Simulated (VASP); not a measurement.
Given:

```xyz
3
Lattice="0.0000 2.5171 2.5171 2.5171 0.0000 2.5171 2.5171 2.5171 0.0000" Properties=species:S:1:pos:R:3 pbc="T T T"
Hf     0.0000     0.0000     0.0000
O      1.2586     1.2586     1.2586
O      3.7757     3.7757     3.7757
```

These are r2SCAN meta-GGA, VASP's PBE PAW potentials (set 64) (plane waves; VASP) values and carry that method's errors. Settings: 600 eV cut-off, 10×10×10 Γ-centred mesh, Gaussian smearing of 0.050 eV, potentials Hf_pv O.

Unless said otherwise, spin-orbit coupling is left out, though it shifts the bands of the heavy elements here.

Each row applies one change to this cell, which was relaxed at other settings and keeps the small stress of the first row; at a fixed cut-off the stress holds a Pulay part, so it need not integrate to ΔE exactly. Stress is in GPa, positive when the cell is compressed; gaps are those on the k-mesh, and 0.00 means metallic.

| change | ΔE (meV/atom) | σxx | σyy | σzz | largest shear component, with its sign (GPa) | largest force (eV/Å) | gap (eV) |
|---|---|---|---|---|---|---|---|
| none | 0.0 | -0.40 | -0.40 | -0.40 | 0.00 | 0.000 | 4.36 |
| uniaxial strain of +0.5 % along z | 0.5 | -0.93 | -0.93 | -3.45 | 0.00 | 0.000 | 4.32 |
| uniaxial strain of -0.5 % along z | 0.6 | 0.14 | 0.14 | 2.72 | 0.00 | 0.000 | 4.33 |
| uniaxial strain of +1.0 % along z | 1.9 | -1.43 | -1.43 | -6.44 | 0.00 | 0.000 | 4.29 |
| uniaxial strain of -1.0 % along z | (withheld) | (withheld) | (withheld) | (withheld) | (withheld) | (withheld) | (withheld) |
| uniaxial strain of +1.5 % along z | 4.4 | -1.90 | -1.90 | -9.36 | 0.00 | 0.000 | 4.25 |
| uniaxial strain of -1.5 % along z | 4.9 | 1.31 | 1.31 | 9.16 | 0.00 | 0.000 | 4.28 |
| uniaxial strain of +2.0 % along z | 7.8 | -2.35 | -2.35 | -12.21 | 0.00 | 0.000 | 4.20 |
| uniaxial strain of -2.0 % along z | 8.7 | 1.94 | 1.94 | 12.50 | 0.00 | 0.000 | 4.24 |
| uniaxial strain of +2.5 % along z | 12.1 | -2.77 | -2.77 | -15.01 | 0.00 | 0.000 | 4.13 |
| uniaxial strain of -2.5 % along z | (withheld) | (withheld) | (withheld) | (withheld) | (withheld) | (withheld) | (withheld) |
| uniaxial strain of +3.0 % along z | 17.3 | -3.18 | -3.18 | -17.75 | 0.00 | 0.000 | 4.06 |
| uniaxial strain of -3.0 % along z | 19.6 | 3.27 | 3.27 | 19.40 | 0.00 | 0.000 | 4.11 |

### Question
Complete the blanks.

### Answer

- uniaxial strain of -1.0 % along z, ΔE (meV/atom): 2.2
- uniaxial strain of -1.0 % along z, σxx: 0.72
- uniaxial strain of -1.0 % along z, σyy: 0.72
- uniaxial strain of -1.0 % along z, σzz: 5.90
- uniaxial strain of -1.0 % along z, largest shear component, with its sign (GPa): 0.00
- uniaxial strain of -1.0 % along z, largest force (eV/Å): 0.000
- uniaxial strain of -1.0 % along z, gap (eV): 4.31
- uniaxial strain of -2.5 % along z, ΔE (meV/atom): 13.6
- uniaxial strain of -2.5 % along z, σxx: 2.59
- uniaxial strain of -2.5 % along z, σyy: 2.59
- uniaxial strain of -2.5 % along z, σzz: 15.91
- uniaxial strain of -2.5 % along z, largest shear component, with its sign (GPa): 0.00
- uniaxial strain of -2.5 % along z, largest force (eV/Å): 0.000
- uniaxial strain of -2.5 % along z, gap (eV): 4.18

Failed runs are left out, and for metals the shear rows, which the mesh's noise covers.

The compound is HfO2 in the fluorite structure, the high-temperature cubic form, which is unstable at 0 K; the monoclinic form is the stable one.
